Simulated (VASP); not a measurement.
VASP runs on Ti$_{3}$SiC$_{2}$ (space group P6_3/mmc) share one base input (LDA (Ceperley-Alder, Perdew-Zunger), plane waves, VASP's LDA PAW potentials (set 64)) and change the settings named in each case.

### INCAR
```
# general
SYSTEM   =  Ti3SiC2
PREC     =  Accurate
ENCUT    =  400
LREAL    =  .FALSE.
LASPH    =  .TRUE.

# electronic loop
EDIFF    =  1E-6
NELM     =  100
ALGO     =  Normal
LMAXMIX  =  4

# smearing
ISMEAR   =  0
SIGMA    =  0.1

# ions
ISIF     =  2

# output
LWAVE    =  .FALSE.
LCHARG   =  .FALSE.
```

KPOINTS:
```
Automatic mesh
0
Gamma
8 8 2
0.5 0.5 0.5
```

### POSCAR
```
Ti3SiC2
1
    3.0814910000     0.0000000000     0.0000000000
   -1.5407460000     2.6686490000     0.0000000000
    0.0000000000     0.0000000000    17.7618820000
Ti Si C
6 2 4
Direct
  0.6666670000   0.3333330000   0.3649200000
  0.3333330000   0.6666670000   0.6350800000
  0.3333330000   0.6666670000   0.8649200000
  0.6666670000   0.3333330000   0.1350800000
  0.0000000000   0.0000000000   0.5000000000
  0.0000000000   0.0000000000   0.0000000000
  0.0000000000   0.0000000000   0.7500000000
  0.0000000000   0.0000000000   0.2500000000
  0.3333330000   0.6666670000   0.4275100000
  0.6666670000   0.3333330000   0.5724900000
  0.6666670000   0.3333330000   0.9275100000
  0.3333330000   0.6666670000   0.0724900000
```

POTCAR, in this order: Ti_sv Si C (LDA.64 set). Program: vasp_std.

| change | E(σ→0) (eV/atom) | pressure (GPa) | largest force (eV/Å) | −TS (eV) |
|---|---|---|---|---|
| base run | -9.5562 | -12.28 | 0.380 | -0.0120 |
| GGA = PE, POTCAR Ti_sv Si C (PBE.64 set) | -8.7305 | -2.66 | 0.068 | -0.0117 |
| GGA = PS, POTCAR Ti_sv Si C (PBE.64 set) | -9.2517 | -8.10 | 0.243 | -0.0119 |
| GGA = RP, POTCAR Ti_sv Si C (PBE.64 set) | -8.3076 | ? | ? | -0.0117 |
| GGA = RE, POTCAR Ti_sv Si C (PBE.64 set) | -8.3882 | -0.04 | 0.011 | -0.0117 |
| LMIXTAU = .TRUE., METAGGA = R2SCAN, POTCAR Ti_sv Si C (PBE.64 set) | -12.1839 | -3.07 | 0.019 | -0.0109 |
| GGA = 91, POTCAR Ti_sv Si C (PBE.64 set) | -8.7219 | -2.32 | 0.068 | -0.0116 |

Q: Complete the blanks.

A: 
- GGA = RP, POTCAR Ti_sv Si C (PBE.64 set), pressure (GPa): 0.91
- GGA = RP, POTCAR Ti_sv Si C (PBE.64 set), largest force (eV/Å): 0.037

Energies of different potentials or functionals have different zeros.  At 400 eV the pressure can carry a Pulay error.

Left out are runs that ran out of time, are held back, or changed the cell or the kind of run, fixed moments of cells without a moment, rows past the twelfth, gaps on odd meshes, pressures of charged cells and columns that move by less than the noise.

The structure comes from a computed database's Ti3SiC2 entry. The cell was not relaxed at this level, forces remain on its atoms, its lattice was scaled by up to 2.5 %.
